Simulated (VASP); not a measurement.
These are PBE GGA, VASP's PBE PAW potentials (set 64) (plane waves; VASP 6.6.1) values and carry that method's errors.

VASP input:

**INCAR**
```
# general
SYSTEM  = CdS(110) slab
PREC    = Normal
ENCUT   = 400   # plane-wave cut-off (eV)
LREAL   = .False.
LASPH   = .True.   # aspherical one-centre terms

# electronic loop
EDIFF   = 1E-6
NELM    = 100
NELMIN  = 4
ALGO    = Normal   # blocked Davidson
LMAXMIX = 4   # l cut-off of mixed one-centre charges

# smearing
ISMEAR  = 0   # Gaussian
SIGMA   = 0.05

# functional
GGA     = PE   # PBE

# output
LWAVE   = .False.
LCHARG  = .False.
LORBIT  = 11
LVHAR   = .True.

# other
LDIPOL  = .True.
IDIPOL  = 3
DIPOL   = 0.5 0.5 0.5
```

**POSCAR**
```
CdS(110) slab
1
    5.9367710026     0.0000000000     0.0000000000
    0.0000000000     4.1979305584     0.0000000000
    0.0000000000     0.0000000000    32.0926804658
Cd S
8 8
Direct
  0.9465075289   0.0000000000   0.7149285832
  0.5120012719   0.5000000000   0.6680705367
  0.0086217442   0.0000000000   0.5970256273
  0.5081864145   0.5000000000   0.5344248554
  0.0081864145   0.0000000000   0.4655751446
  0.5086217442   0.5000000000   0.4029743727
  0.0120012719   0.0000000000   0.3319294633
  0.4465075289   0.5000000000   0.2850714168
  0.2633664416   0.0000000000   0.6627517303
  0.7478660393   0.5000000000   0.7342945542
  0.2569954540   0.0000000000   0.5317900655
  0.7564551056   0.5000000000   0.6000407845
  0.2564551056   0.0000000000   0.3999592155
  0.7569954540   0.5000000000   0.4682099345
  0.2478660393   0.0000000000   0.2657054458
  0.7633664416   0.5000000000   0.3372482697
```

File KPOINTS:
```
Automatic mesh
0
Gamma
4 5 1
0 0 0
```

POTCAR, in this order: Cd S (PBE.64 set). Program: vasp_std. Read from the step before: WAVECAR.

The run wrote:

File OSZICAR:
```
       N       E                     dE             d eps       ncg     rms          rms(c)
DAV:   1    -0.480619694546E+02   -0.48062E+02   -0.67827E-06  1288   0.222E-02    0.728E-03
DAV:   2    -0.480619691097E+02    0.34482E-06   -0.83225E-07  1126   0.111E-02    0.273E-03
DAV:   3    -0.480619689782E+02    0.13156E-06   -0.33113E-07  1034   0.504E-03    0.126E-03
DAV:   4    -0.480619689743E+02    0.39217E-08   -0.21952E-07   916   0.208E-03
   1 F= -.48061969E+02 E0= -.48061969E+02  d E =-.875172E-12
```

OUTCAR:
```
------------------------ aborting loop because EDIFF is reached ----------------------------------------
  FORCE on cell =-STRESS in cart. coord.  units (eV):
  Direction    XX          YY          ZZ          XY          YZ          ZX
  --------------------------------------------------------------------------------------
  Total       -1.4734300     -1.6029756     -1.6520450      0.0000000      0.0000000      0.0000000
  in kB       -2.9515392     -3.2110418     -3.3093363      0.0000000      0.0000000      0.0000000
  external PRESSURE =      -3.1573058 kB  Pullay stress =       0.0000000 kB
  volume of cell :      799.82
      direct lattice vectors                 reciprocal lattice vectors
     5.936771003  0.000000000  0.000000000     0.168441734  0.000000000  0.000000000
     0.000000000  4.197930558  0.000000000     0.000000000  0.238212611  0.000000000
     0.000000000  0.000000000 32.092680466     0.000000000  0.000000000  0.031159753
  FREE ENERGIE OF THE ION-ELECTRON SYSTEM (eV)
  ---------------------------------------------------
  free  energy   TOTEN  =       -48.0619689743 eV

  energy  without entropy=      -48.0619689743  energy(sigma->0) =      -48.06196897

 total charge

# of ion       s       p       d       tot
------------------------------------------
    1        0.462   0.281   9.547  10.291
    2        0.420   0.298   9.558  10.276
    3        0.417   0.294   9.560  10.270
    4        0.416   0.292   9.560  10.268
    5        0.416   0.292   9.560  10.268
    6        0.417   0.294   9.560  10.270
    7        0.420   0.298   9.558  10.276
    8        0.462   0.281   9.547  10.291
    9        1.326   2.378   0.000   3.705
   10        1.341   2.339   0.000   3.680
   11        1.326   2.376   0.000   3.702
   12        1.327   2.371   0.000   3.698
   13        1.327   2.371   0.000   3.698
   14        1.326   2.376   0.000   3.702
   15        1.341   2.339   0.000   3.680
   16        1.326   2.378   0.000   3.705
--------------------------------------------------
tot         14.068  21.260  76.451 111.779
```
(Selected blocks of OUTCAR.)

This is a static run: the electronic loop converged and the atoms were held fixed, so it doesn't show that the geometry is fully relaxed.

The cell is a thin slab with vacuum, built from CdS (zinc blende, a metastable form; wurtzite is the usual one): (110) face.
